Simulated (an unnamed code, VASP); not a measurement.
# CdSe: VASP beside the unnamed code

One calculation is typed for both programs; each brings its own data sets. How far apart do they land? The cell is taken from a series of runs on this material, whose earlier steps may have relaxed, scaled, displaced or heated it; both programs get it as it stands.

Method: plane waves, with VASP 6.6.1 beside it; PBEsol, in the unnamed code.

## (1) The structure

The cell holds 2 atoms: 1 Cd and 1 Se. Its edges and angles: a = 4.449 Å, b = 4.449 Å, c = 24.400 Å, α = 90.0°, β = 90.0°, γ = 120.0°. Vacuum lies along c.

## (2) the unnamed code: zone-centre phonons, PBEsol, pair 1

The unnamed code runs on its PAW soft_1 files.

Second derivatives magnify differences that forces hide, and they need a tight electronic threshold.

Contents of input.yaml:

```yaml
crystal:
  lattice:
    - [4.4486859462, 0.0, 0.0]
    - [-2.2243429731, 3.8526750428, 0.0]
    - [0.0, 0.0, 24.4]
  atoms:
    - { symbol: Cd, position: [0.3333333333, 0.6666666667, 0.4098537797] }
    - { symbol: Se, position: [0.6666666667, 0.3333333333, 0.4098183515] }
  periodic: [true, true, false]
kpoints:
  mp_grid: { grid: [9, 9, 1] }
hamiltonian:
  xc: pbesol
  pseudopotentials: { kind: paw, paw: { folder: soft_1 }, xc_functional: pbe }
scf:
  occupations: { method: fixed }
output:
  eigenvalues: true
phonons:
  method: dfpt
```

Started as:

```sh
$ dft run input.yaml --threads 4 --pin off --max-ram 16384MiB --backend cpu --events-out ev --progress --plain --runs-dir out
```

Numbers of over 12 decimals in the logs are rounded to 6 here.

Output:

```text
Engine: dft, aarch64-unknown-linux-gnu
Pseudopotentials: kind: paw
Pseudopotential: Cd, paw, valence charge 20, recommended cutoff 420 eV (normal), soft_1/Cd.paw
Pseudopotential: Se, paw, valence charge 16, recommended cutoff 420 eV (normal), soft_1/Se.paw
Functional definition: PBEsol
  exchange = pbesol_x
  correlation = pbesol_c
Crystal: 2 atoms, lattice volume = 418.200 Å³
Basis set: ecut = 420 eV, 8235 PW (Γ), exchange–correlation on 60×60×360 points (8 copies of the dense FFT grid, shifted against one another)
Bands: 22, of which v1, the nominal top of the filled ones, is band 18 counted from 1 (17 counted from 0)
Symmetry: 6 space group operations
k-points: 25 of 81 (irreducible under 2 space group operations, time reversal used)
Non-local potential: Cd, projectors of the file, l = 0: 3, l = 1: 2, l = 2: 2, l = 3: 1
Non-local potential: Se, projectors of the file, l = 0: 2, l = 1: 2, l = 2: 3, l = 3: 1
PAW form: soft (Blöchl's): semilocal exchange-correlation on the pseudo side does not see the compensation charge
PAW frozen core: Cd, regenerated for the run's functional, and the local potential with it (the file was generated under x = pbe(κ = 0.804, μ = 0.219515), c = pbe(β = 0.066725))
PAW frozen core: Se, regenerated for the run's functional, and the local potential with it (the file was generated under x = pbe(κ = 0.804, μ = 0.219515), c = pbe(β = 0.066725))
PAW one-centre angular grid: Cd, 590 points (default); XC on 64 Gauss nodes
PAW one-centre angular grid: Se, 590 points (default); XC on 64 Gauss nodes
Initial density: superposition of atomic densities (neutral atoms: chi_scale 0, normalization atom)
Initial wavefunctions: pseudopotential atomic-orbital guess
Functional: x = pbesol(κ = 0.804, μ = 0.123457), c = pbesol(β = 0.046)
SCF iter   1: F=—  HF=-13609.412200 eV  |F-HF|=—  |Δ(HF+E_count)|=         —  Δρ=1.35e-2  dr2=1.78e0  ethr=3.10e-3  ⟨swp⟩=6.6  Hψ=2534  notcnv=0  defer=44
preconditioner: auto → Resta (q_TF=auto, 1.813 Å⁻¹)  ε∞=1.5  [insulator: Δε(μ)=1.662 eV  Ē_g=10.850 eV  n_scr=56 (ndim 8)  ℏωp=7.7 eV  f_vac=0.816  ε∞_Penn≈1.5  vacuum switching on, ρ_ref=8.5e-3 e/Å³]
SCF iter   2: F=—  HF=-13608.855833 eV  |F-HF|=—  |Δ(HF+E_count)|=   5.56e-1  Δρ=5.77e-3  dr2=9.65e-2  ethr=3.10e-3  ⟨swp⟩=3.8  Hψ=1185  notcnv=0  defer=49
SCF iter   3: F=—  HF=-13608.823565 eV  |F-HF|=—  |Δ(HF+E_count)|=   3.23e-2  Δρ=2.19e-3  dr2=2.19e-2  ethr=2.68e-4  ⟨swp⟩=3.0  Hψ=1365  notcnv=0  defer=50
SCF iter   4: F=—  HF=-13608.821622 eV  |F-HF|=—  |Δ(HF+E_count)|=   1.94e-3  Δρ=1.03e-3  dr2=4.22e-3  ethr=6.09e-5  ⟨swp⟩=3.1  Hψ=861  notcnv=0  defer=50
SCF iter   5: F=—  HF=-13608.821022 eV  |F-HF|=—  |Δ(HF+E_count)|=   6.00e-4  Δρ=1.93e-4  dr2=1.52e-4  ethr=1.17e-5  ⟨swp⟩=2.4  Hψ=1064  notcnv=0  defer=50
SCF iter   6: F=—  HF=-13608.821014 eV  |F-HF|=—  |Δ(HF+E_count)|=   7.78e-6  Δρ=6.00e-5  dr2=1.47e-5  ethr=4.23e-7  ⟨swp⟩=2.8  Hψ=1085  notcnv=0  defer=50
SCF iter   7: F=—  HF=-13608.821030 eV  |F-HF|=—  |Δ(HF+E_count)|=   1.59e-5  Δρ=9.31e-6  dr2=4.85e-7  ethr=4.09e-8  ⟨swp⟩=3.0  Hψ=1026  notcnv=0  defer=50
SCF iter   8: F=—  HF=-13608.821067 eV  |F-HF|=—  |Δ(HF+E_count)|=   3.65e-5  Δρ=4.73e-6  dr2=1.16e-7  ethr=1.35e-9  ⟨swp⟩=3.0  Hψ=1000  notcnv=0  defer=47
SCF iter   9: F=—  HF=-13608.821067 eV  |F-HF|=—  |Δ(HF+E_count)|=   4.58e-9  Δρ=1.29e-6  dr2=4.17e-9  ethr=3.21e-10  ⟨swp⟩=3.3  Hψ=1077  notcnv=0  defer=47
SCF iter  10: F=—  HF=-13608.821067 eV  |F-HF|=—  |Δ(HF+E_count)|=   8.12e-9  Δρ=3.82e-7  dr2=3.73e-10  ethr=1.16e-11  ⟨swp⟩=2.9  Hψ=1143  notcnv=0  defer=46
SCF iter  11: F=-13608.821067 eV  HF=-13608.821067 eV  |F-HF|=4.00e-11  |Δ(HF+E_count)|=  2.29e-10  Δρ=8.65e-8  dr2=2.38e-11  ethr=1.00e-12  ⟨swp⟩=21.4  Hψ=5107  notcnv=0
SCF 1 converged in 11 iterations: F = -13608.821067 eV  dr2 = 2.38e-11
  greatest PAW one-centre occupation: 1.000 electrons in one spin orbital (limit 2), on the Cd atom at site 0 (counted from 0), in its partial waves of l = 0
DFPT response loops at Γ: preconditioner auto → none (the input reference at scf.mixing.eps_inf says where Resta's filter doesn't serve); β = 0.50; Broyden in place of MSR1
SCF converged after 11 iterations
Free energy (F): -13608.821067 eV
Harris-Foulkes:  -13608.821067 eV  (|F-HF|=4.00e-11)
Internal energy: -13608.821067 eV  (E = F + TS)
E sigma→0 (E₀):  -13608.821067 eV
Fermi energy:    -5.804283 eV
--- Per-component energies (eV) ---
  E_band       = -1355.703192
  E_kinetic    = 550.332992
  E_local      = -44096.859465  (includes V_loc(G=0)·N_el)
  E_nonlocal   = -229.637048
  E_hartree    = 21725.621949
  E_xc         = -238.755450
  E_vxc        = -284.198091  (∫ρ·V_xc dr)
  E_paw        = -6116.307902  (= ΣΔE_a)
  E_vpaw       = -746.584983  (= ΣTr[D̂ρ^β])
  E_aug_tail   = -0.000025  (compensation charges beyond the density's cutoff)
  E_ewald      = 14795.433471
  E_core_change = 1.350413  (= ΣΔE_core)
  E_smearing   = -0.000000  (= −TS)
  E_closure    = -0.000000  (closes the sum)
  Σ components = -13608.821067   (vs F -13608.821067, Δ=0.00e0)
--- Band table (eV; the first three rows and the last of 25) ---
  k-point 0: bands = [... 14 lower, -13.0078, -6.8561, -5.8841, -5.8841, -4.8386, -0.5333 (-0.5355°), -0.4596, 0.4936]
  k-point 1: bands = [... 14 lower, -12.9999, -6.7668, -6.7483, -6.0550, -4.0155, -0.5348 (-0.5359°), -0.3461, 0.3372]
  k-point 2: bands = [... 14 lower, -12.9783, -7.8899, -6.5242, -6.4461, -3.0967, -0.6831 (-0.6830°), -0.1616, 0.4405]
  k-point 24: bands = [... 14 lower, -12.9028, -8.9978, -7.4875, -6.0601, -1.6328, -1.1906, 0.2509, 1.1663]
  ° read free of the cell's end (the report's vacuum.weakly_bound_levels)
--- Phonons (Γ-DFPT): 4 representative perturbations + reference, on 25 of 81 k-points (Σ response iterations 18) ---
  k mesh reduced under 2 symmetry operations, with k and −k counted as one. Each operation leaves every solved perturbation unchanged. A smaller set is not used because it would not reduce the number of displacements times k-points to solve
  ASR residual: 1.145e-4 → 0.000e0 eV/Å²; symmetrization residual: 1.698e-5 eV/Å²
  ASR residual per site (eV/Å²): 4.40e-5 1.15e-4
  Γ frequencies (cm⁻¹): 0.00 0.00 0.00 11.27 197.55 197.55
  non-analytic LO–TO correction: not included (Born effective charges unavailable; polar crystals: no LO–TO splitting at Γ)
```

It took 37 s on 4 threads of Arm Neoverse V1, shared host; peak memory 1.3 GiB.

The column dr2 measures how far the density is from self-consistency, as an energy; F and HF (Harris–Foulkes) agree once it is small.

[end of part 1 of 3]

[Lines on the potential files, build, host, timing and source positions are cut from VASP's logs without a mark.]

[Logs are printed without paths, hosts, clocks, repeated set-up lines and the standing remarks that a program may print on its own settings, such as how far it seeks lower states.]

[Hosts, paths, dates, database ids (printed as entryN), source tags and the programs' standing remarks are cut or masked in the printed files.]

[VASP runs that did not converge can be left out without a line of their own.]
